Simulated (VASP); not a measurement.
# Gap, carriers and strain in PtF2

The runs below take PtF2 at its given cell and follow the band edges through several levels. The cell is generated by rule, not measured, and may not be a known phase.

Method: PBEsol; plane waves and PAW (Pt, F), in the first sound run; inputs show where later runs differ, in VASP 6.6.1.

Most raw output is cut from this account.

The structure was built from a prototype and need not be the compound's stable phase.

**1. The structure**

The structure is cubic, space group Fm-3m (No. 225). The conventional cell has a = 4.996 Å, b = 4.996 Å, c = 4.996 Å, α = 90.00°, β = 90.00°, γ = 90.00°. Nearest to Pt lie 8 F at 2.16 Å. Nearest to F lie 4 Pt at 2.16 Å. Farther neighbours and most contacts between anions are not listed.

**2. Relaxation of the atoms**

The cell is kept as given; the atoms are relaxed first, so that no residual force shifts the band edges.

File INCAR:

```
SYSTEM = PtF2
PREC = Accurate
ENCUT = 520
EDIFF = 1E-06
NELM = 100
ISMEAR = 0
SIGMA = 0.02
LREAL = .FALSE.
ALGO = Normal
GGA = PS
NBANDS = 18
LORBIT = 11
LWAVE = .FALSE.
LCHARG = .FALSE.
KPAR = 4
IBRION = 2
NSW = 40
ISIF = 2
EDIFFG = -0.005
```

File POSCAR:

```
PtF2
1.0
    0.0000000000      2.4978500000      2.4978500000
    2.4978500000      0.0000000000      2.4978500000
    2.4978500000      2.4978500000      0.0000000000
Pt F
1 2
Direct
    0.0000000000      0.0000000000      0.0000000000
    0.2500000000      0.2500000000      0.2500000000
    0.7500000000      0.7500000000      0.7500000000
```

File KPOINTS:

```
Automatic mesh
0
Gamma
10 10 10
0 0 0
```

PAW data sets: Pt and F (PBE family, release 64).

Launch:

```bash
mpirun -np 4 vasp_std
```

It took 12 s on 4 MPI ranks of Intel Xeon Platinum 8488C (Sapphire Rapids), shared host; peak memory 0.65 GiB; 45 s of CPU time.

The PAW data sets were made with PBE, which is usual practice but a small mismatch for other functionals. The run keeps the 48 symmetry operations of its start, so it cannot find a distortion of lower symmetry.

The forces vanish from the start, and no atom moves.

This step gave:

- SCF cycles: 12
- electrons: 24
- bands: 18
- irreducible k-points: 47
- symmetry operations: 48
- free energy (TOTEN): -10.90 eV
- energy at zero smearing: -10.90 eV
- Fermi energy: 7.619 eV
- pressure: 44.92 GPa
- metallic: yes

**3. Bands on a dense mesh**

A dense even mesh and a path are solved together, since either alone can miss a band edge.

Changes to INCAR since step 2:

```diff
@@ -10,3 +10,3 @@
 GGA = PS
-NBANDS = 18
+NBANDS = 25
 LORBIT = 11
@@ -15,5 +15,2 @@
 KPAR = 4
-IBRION = 2
-NSW = 40
 ISIF = 2
-EDIFFG = -0.005
```

POSCAR is that of step 2.

File KPOINTS:

```
Automatic mesh
0
Gamma
14 14 14
0 0 0
```

File KPOINTS_OPT:

```
Line mode
24
Line-mode
Reciprocal
  0.00000000   0.00000000   0.00000000 GAMMA
  0.50000000   0.00000000   0.50000000 X

  0.50000000   0.00000000   0.50000000 X
  0.50000000   0.25000000   0.75000000 W

  0.50000000   0.25000000   0.75000000 W
  0.37500000   0.37500000   0.75000000 K

  0.37500000   0.37500000   0.75000000 K
  0.00000000   0.00000000   0.00000000 GAMMA

  0.00000000   0.00000000   0.00000000 GAMMA
  0.50000000   0.50000000   0.50000000 L

  0.50000000   0.50000000   0.50000000 L
  0.62500000   0.25000000   0.62500000 U

  0.62500000   0.25000000   0.62500000 U
  0.50000000   0.25000000   0.75000000 W

  0.50000000   0.25000000   0.75000000 W
  0.50000000   0.50000000   0.50000000 L

  0.50000000   0.50000000   0.50000000 L
  0.37500000   0.37500000   0.75000000 K

  0.62500000   0.25000000   0.62500000 U
  0.50000000   0.00000000   0.50000000 X
```

Launch:

```bash
mpirun -np 4 vasp_std
```

Run time: 70 s. Hardware: 4 MPI ranks; peak memory 0.96 GiB.

This step gave:

| Property | Result |
| --- | --- |
| bands | 25 |
| irreducible k-points | 104 |
| free energy (TOTEN) | -10.91 eV |
| Fermi energy | 7.650 eV |
| pressure | 44.87 GPa |

The electronic bands at the labelled points (eV, zero at the Fermi level; # counts the bands kept):

| point | #8 | #9 | #10 | #11 | #12 | #13 |
| --- | --- | --- | --- | --- | --- | --- |
| Γ | -2.74 | -0.04 | 0.94 | 0.94 | 0.94 | 11.00 |
| 0.52 of the way | -2.37 | -0.10 | 0.10 | 0.10 | 2.82 | 8.56 |
| X | -2.08 | -1.85 | -0.35 | -0.35 | 6.46 | 8.06 |
| 0.48 of the way | -2.06 | -1.73 | -0.67 | -0.32 | 6.44 | 8.78 |
| W | -2.03 | -1.30 | -1.30 | -0.29 | 6.42 | 8.98 |
| 0.48 of the way | -2.05 | -1.44 | -1.03 | -0.24 | 6.36 | 8.78 |
| K | -2.04 | -1.44 | -0.91 | -0.18 | 6.31 | 8.66 |
| 0.48 of the way | -2.13 | -0.41 | -0.30 | 0.49 | 3.30 | 8.17 |
| Γ | -2.74 | -0.04 | 0.94 | 0.94 | 0.94 | 11.00 |
| 0.52 of the way | -2.39 | -0.52 | 0.58 | 0.58 | 2.43 | 8.19 |
| L | -2.44 | -1.69 | 0.43 | 0.43 | 5.23 | 5.91 |
| 0.52 of the way | -2.22 | -1.55 | -0.26 | 0.15 | 5.64 | 6.87 |
| U | -2.04 | -1.44 | -0.91 | -0.18 | 6.31 | 8.66 |
| 0.48 of the way | -2.05 | -1.44 | -1.01 | -0.24 | 6.35 | 8.76 |
| W | -2.03 | -1.30 | -1.30 | -0.29 | 6.42 | 8.98 |
| 0.48 of the way | -2.24 | -1.51 | -0.42 | 0.06 | 5.76 | 7.15 |
| L | -2.44 | -1.69 | 0.43 | 0.43 | 5.23 | 5.91 |
| 0.48 of the way | -2.25 | -1.58 | -0.16 | 0.19 | 5.58 | 6.73 |
| K | -2.04 | -1.44 | -0.91 | -0.18 | 6.31 | 8.66 |
| jump to U | -2.04 | -1.44 | -0.91 | -0.18 | 6.31 | 8.66 |
| 0.48 of the way | -2.07 | -1.76 | -0.57 | -0.30 | 6.44 | 8.49 |
| X | -2.08 | -1.85 | -0.35 | -0.35 | 6.46 | 8.06 |

Of the projections kept (Pt, F), the largest for each band there; the rest of the weight can lie on other orbitals:

| point | #8 | #9 | #10 | #11 | #12 | #13 |
| --- | --- | --- | --- | --- | --- | --- |
| Γ | Pt 1.00 | Pt 0.73 | Pt 0.71 | Pt 0.71 | Pt 0.71 | Pt 1.00 |
| X | Pt 1.00 | Pt 0.94 | Pt 0.77 | Pt 0.77 | Pt 0.67 | Pt 0.78 |
| W | Pt 0.86 | Pt 0.89 | Pt 0.89 | Pt 0.76 | Pt 0.69 | Pt 0.57 |
| K | Pt 0.96 | Pt 0.89 | Pt 0.83 | Pt 0.76 | Pt 0.68 | Pt 0.54 |
| Γ | Pt 1.00 | Pt 0.73 | Pt 0.71 | Pt 0.71 | Pt 0.71 | Pt 1.00 |
| L | Pt 0.99 | Pt 0.95 | Pt 0.71 | Pt 0.71 | Pt 0.64 | F 0.61 |

At 44.9 GPa the cell is away from the equilibrium volume of this level: left free, it would expand.

**4. Bands with spin-orbit coupling**

This step: PBEsol, spin-orbit coupling; plane waves and PAW (Pt, F); invented cell (VASP 6.6.1).

Spin-orbit coupling can split and shift the band edges, more so for heavy elements, so the bands are solved again with spinors.

Changes to INCAR since step 3:

```diff
@@ -10,3 +10,9 @@
 GGA = PS
-NBANDS = 25
+LNONCOLLINEAR = .TRUE.
+MAGMOM = 0 0 0 0 0 0 0 0 0
+NBANDS = 36
+GGA_COMPAT = .FALSE.
+LASPH = .TRUE.
+LSORBIT = .TRUE.
+LMAXMIX = 4
 LORBIT = 11
```

POSCAR is that of step 3.

File KPOINTS:

```
Automatic mesh
0
Gamma
10 10 10
0 0 0
```

Changes to KPOINTS_OPT since step 3:

```diff
@@ -1,3 +1,3 @@
 Line mode
-24
+16
 Line-mode
```

Launch:

```bash
mpirun -np 4 vasp_ncl
```

Run time: 2.1 min. Hardware: 4 MPI ranks; peak memory 1.4 GiB; 8.4 min of CPU time.

LASPH is switched on together with spin-orbit coupling, so the change from the scalar run holds both.

Numbers from this step:

| Quantity | Value |
| --- | --- |
| bands | 36 |
| irreducible k-points | 47 |
| free energy (TOTEN) | -11.44 eV |
| energy at zero smearing | -11.44 eV |
| Fermi energy | 7.744 eV |
| pressure | 46.62 GPa |

The spin moment in the PAW sphere vanishes on all atoms.

On-site spin-orbit energy by atom:

| atom | on-site spin-orbit energy (eV) |
| --- | --- |
| Pt1 | -1.00 |
| F2 | 0.00 |
| F3 | 0.00 |

The electronic bands at the labelled points (eV, zero at the Fermi level; # counts the bands kept):

| point | #15 | #16 | #17 | #18 | #19 | #20 | #21 | #22 |
| --- | --- | --- | --- | --- | --- | --- | --- | --- |
| Γ | -0.13 | -0.13 | 0.72 | 0.72 | 0.72 | 0.72 | 1.36 | 1.36 |
| 0.53 of the way | -0.24 | -0.24 | -0.13 | -0.13 | 0.45 | 0.45 | 2.83 | 2.83 |
| X | -1.50 | -1.50 | -0.55 | -0.55 | -0.07 | -0.07 | 6.38 | 6.38 |
| 0.47 of the way | -1.43 | -1.43 | -0.70 | -0.70 | -0.15 | -0.15 | 6.36 | 6.36 |
| W | -1.24 | -1.24 | -1.07 | -1.07 | -0.18 | -0.18 | 6.34 | 6.34 |
| 0.47 of the way | -1.28 | -1.28 | -0.95 | -0.95 | -0.12 | -0.12 | 6.28 | 6.28 |
| K | -1.30 | -1.30 | -0.88 | -0.88 | -0.04 | -0.04 | 6.23 | 6.23 |
| 0.47 of the way | -0.44 | -0.44 | -0.39 | -0.39 | 0.61 | 0.61 | 3.32 | 3.32 |
| Γ | -0.13 | -0.13 | 0.72 | 0.72 | 0.72 | 0.72 | 1.36 | 1.36 |
| 0.53 of the way | -0.53 | -0.53 | 0.26 | 0.26 | 0.89 | 0.89 | 2.44 | 2.44 |
| L | -1.47 | -1.47 | 0.04 | 0.04 | 0.79 | 0.79 | 5.16 | 5.16 |
| 0.53 of the way | -1.35 | -1.35 | -0.46 | -0.46 | 0.35 | 0.35 | 5.58 | 5.58 |
| U | -1.30 | -1.30 | -0.88 | -0.88 | -0.04 | -0.04 | 6.23 | 6.23 |
| 0.47 of the way | -1.29 | -1.29 | -0.94 | -0.94 | -0.11 | -0.11 | 6.27 | 6.27 |
| W | -1.24 | -1.24 | -1.07 | -1.07 | -0.18 | -0.18 | 6.34 | 6.34 |
| 0.47 of the way | -1.32 | -1.32 | -0.59 | -0.59 | 0.23 | 0.23 | 5.71 | 5.71 |
| L | -1.47 | -1.47 | 0.04 | 0.04 | 0.79 | 0.79 | 5.16 | 5.16 |
| 0.47 of the way | -1.38 | -1.38 | -0.35 | -0.35 | 0.43 | 0.43 | 5.48 | 5.48 |
| K | -1.30 | -1.30 | -0.88 | -0.88 | -0.04 | -0.04 | 6.23 | 6.23 |
| jump to U | -1.30 | -1.30 | -0.88 | -0.88 | -0.04 | -0.04 | 6.23 | 6.23 |
| 0.47 of the way | -1.45 | -1.45 | -0.65 | -0.65 | -0.12 | -0.12 | 6.36 | 6.36 |
| X | -1.50 | -1.50 | -0.55 | -0.55 | -0.07 | -0.07 | 6.38 | 6.38 |

Of the projections kept (Pt, F), the largest for each band there; the rest of the weight can lie on other orbitals:

| point | #15 | #16 | #17 | #18 | #19 | #20 | #21 | #22 |
| --- | --- | --- | --- | --- | --- | --- | --- | --- |
| Γ | Pt 0.73 | Pt 0.73 | Pt 0.71 | Pt 0.71 | Pt 0.71 | Pt 0.71 | Pt 0.72 | Pt 0.72 |
| X | Pt 0.97 | Pt 0.97 | Pt 0.77 | Pt 0.77 | Pt 0.79 | Pt 0.79 | Pt 0.67 | Pt 0.67 |
| W | Pt 0.92 | Pt 0.92 | Pt 0.88 | Pt 0.88 | Pt 0.78 | Pt 0.78 | Pt 0.69 | Pt 0.69 |
| K | Pt 0.92 | Pt 0.92 | Pt 0.84 | Pt 0.84 | Pt 0.78 | Pt 0.78 | Pt 0.68 | Pt 0.68 |
| Γ | Pt 0.73 | Pt 0.73 | Pt 0.71 | Pt 0.71 | Pt 0.71 | Pt 0.71 | Pt 0.72 | Pt 0.72 |
| L | Pt 0.96 | Pt 0.96 | Pt 0.72 | Pt 0.72 | Pt 0.72 | Pt 0.72 | Pt 0.63 | Pt 0.63 |

**5. Orbitals for bands with HSE06**

This step: PBE; plane waves and PAW (Pt, F); invented cell (VASP 6.6.1).

The hybrid starts from PBE orbitals, which saves many expensive cycles.

File INCAR:

```
SYSTEM = PtF2
PREC = Accurate
ENCUT = 520
EDIFF = 1E-05
NELM = 100
ISMEAR = 0
SIGMA = 0.02
LREAL = .FALSE.
ALGO = Normal
GGA = PE
NBANDS = 18
LORBIT = 11
LWAVE = .TRUE.
LCHARG = .FALSE.
KPAR = 4
```

POSCAR is that of step 4.

File KPOINTS:

```
Automatic mesh
0
Gamma
6 6 6
0 0 0
```

Launch:

```bash
mpirun -np 4 vasp_std
```

The job ended after 5.6 s (4 MPI ranks; peak memory 0.6 GiB).

The k-mesh is coarse for a metal.

This step gave:

| Item | Value |
| --- | --- |
| SCF cycles | 11 |
| bands | 18 |
| irreducible k-points | 16 |
| free energy (TOTEN) | -9.492 eV |
| energy at zero smearing | -9.491 eV |
| Fermi energy | 7.776 eV |
| pressure | 55.36 GPa |

The run ends at a pressure of 55.36 GPa.

**6. Bands with HSE06**

This step: HSE06; plane waves and PAW (Pt, F); invented cell (VASP 6.6.1).

A quarter of screened exact exchange corrects much of the semilocal gap error; its cost forces a coarser mesh.

File INCAR:

```
SYSTEM = PtF2
PREC = Accurate
ENCUT = 520
EDIFF = 1E-06
NELM = 100
ISMEAR = 0
SIGMA = 0.02
LREAL = .FALSE.
ALGO = Normal
LHFCALC = .TRUE.
AEXX = 0.25
GGA = PE
HFSCREEN = 0.2
LASPH = .TRUE.
NBANDS = 18
PRECFOCK = Fast
LORBIT = 11
LWAVE = .FALSE.
LCHARG = .FALSE.
KPAR = 4
ISIF = 2
```

POSCAR is that of step 5.

KPOINTS is that of step 5.

Changes to KPOINTS_OPT since step 4:

```diff
@@ -1,3 +1,3 @@
 Line mode
-16
+8
 Line-mode
```

The WAVECAR or CHGCAR of an earlier step is read.

Launch:

```bash
mpirun -np 4 vasp_std
```

Elapsed: 31 min, on 4 MPI ranks; peak memory 1.2 GiB; 2.1 h of CPU time.

This step gave:

| Quantity | Value |
| --- | --- |
| SCF cycles | 8 |
| free energy (TOTEN) | -12.84 eV |
| energy at zero smearing | -12.84 eV |
| Fermi energy | 7.148 eV |
| pressure | 48.43 GPa |

Electronic bands along the path, in eV, zero at the Fermi level; # counts the bands kept:

| point | #6 | #7 | #8 | #9 | #10 |
| --- | --- | --- | --- | --- | --- |
| Γ | -3.54 | 1.25 | 1.35 | 1.35 | 1.35 |
| 0.57 of the way | -3.09 | -0.27 | 0.09 | 0.09 | 4.64 |
| X | -2.91 | -2.10 | -0.50 | -0.50 | 8.19 |
| 0.43 of the way | -2.88 | -1.98 | -0.77 | -0.46 | 8.18 |
| W | -2.77 | -1.49 | -1.49 | -0.41 | 8.17 |
| 0.43 of the way | -2.82 | -1.66 | -1.24 | -0.35 | 8.11 |
| K | -2.85 | -1.70 | -1.11 | -0.24 | 8.03 |
| 0.43 of the way | -2.86 | -0.64 | -0.37 | 0.64 | 5.16 |
| Γ | -3.54 | 1.25 | 1.35 | 1.35 | 1.35 |
| 0.57 of the way | -3.15 | -0.70 | 0.79 | 0.79 | 4.13 |
| L | -3.19 | -1.96 | 0.55 | 0.55 | 6.85 |
| 0.57 of the way | -2.96 | -1.79 | -0.43 | 0.15 | 7.38 |
| U | -2.85 | -1.70 | -1.11 | -0.24 | 8.03 |
| 0.43 of the way | -2.83 | -1.68 | -1.18 | -0.31 | 8.08 |
| W | -2.77 | -1.49 | -1.49 | -0.41 | 8.17 |
| 0.43 of the way | -2.97 | -1.73 | -0.65 | 0.01 | 7.54 |
| L | -3.19 | -1.96 | 0.55 | 0.55 | 6.85 |
| 0.43 of the way | -3.04 | -1.87 | -0.05 | 0.30 | 7.16 |
| K | -2.85 | -1.70 | -1.11 | -0.24 | 8.03 |
| jump to U | -2.85 | -1.70 | -1.11 | -0.24 | 8.03 |
| 0.43 of the way | -2.88 | -1.98 | -0.77 | -0.41 | 8.17 |
| X | -2.91 | -2.10 | -0.50 | -0.50 | 8.19 |

Of the projections kept (Pt, F), the largest for each band there; the rest of the weight can lie on other orbitals:

| point | #6 | #7 | #8 | #9 | #10 |
| --- | --- | --- | --- | --- | --- |
| Γ | Pt 1.00 | Pt 0.76 | Pt 0.73 | Pt 0.73 | Pt 0.73 |
| X | Pt 1.00 | Pt 0.95 | Pt 0.79 | Pt 0.79 | Pt 0.72 |
| W | Pt 0.87 | Pt 0.90 | Pt 0.90 | Pt 0.78 | Pt 0.73 |
| K | Pt 0.96 | Pt 0.91 | Pt 0.84 | Pt 0.77 | Pt 0.73 |
| Γ | Pt 1.00 | Pt 0.76 | Pt 0.73 | Pt 0.73 | Pt 0.73 |
| L | Pt 0.99 | Pt 0.96 | Pt 0.73 | Pt 0.73 | Pt 0.69 |

Of the bands kept, 3 cross the Fermi level on this path.

**7. What came out**

| Property | Result |
| --- | --- |
| gap, PBEsol | none |
| gap with spin-orbit coupling | none |
| gap, HSE06 without spin-orbit coupling | none |

In words: At this level the bands overlap or touch. Masses were not obtained, since there is no gap at this level. The strain response was not obtained, since there is no gap at this level.

[Lines on the potential files, build, host, timing and source positions are cut from VASP's logs without a mark.]

[Logs are printed without paths, hosts, clocks, repeated set-up lines and the standing remarks that a program may print on its own settings, such as how far it seeks lower states.]

[Hosts, paths, dates, database ids (printed as entryN), source tags and the programs' standing remarks are cut or masked in the printed files.]

[In band tables of VASP the shares of atoms and orbitals are scaled to a sum of 1 inside the atoms' spheres.]
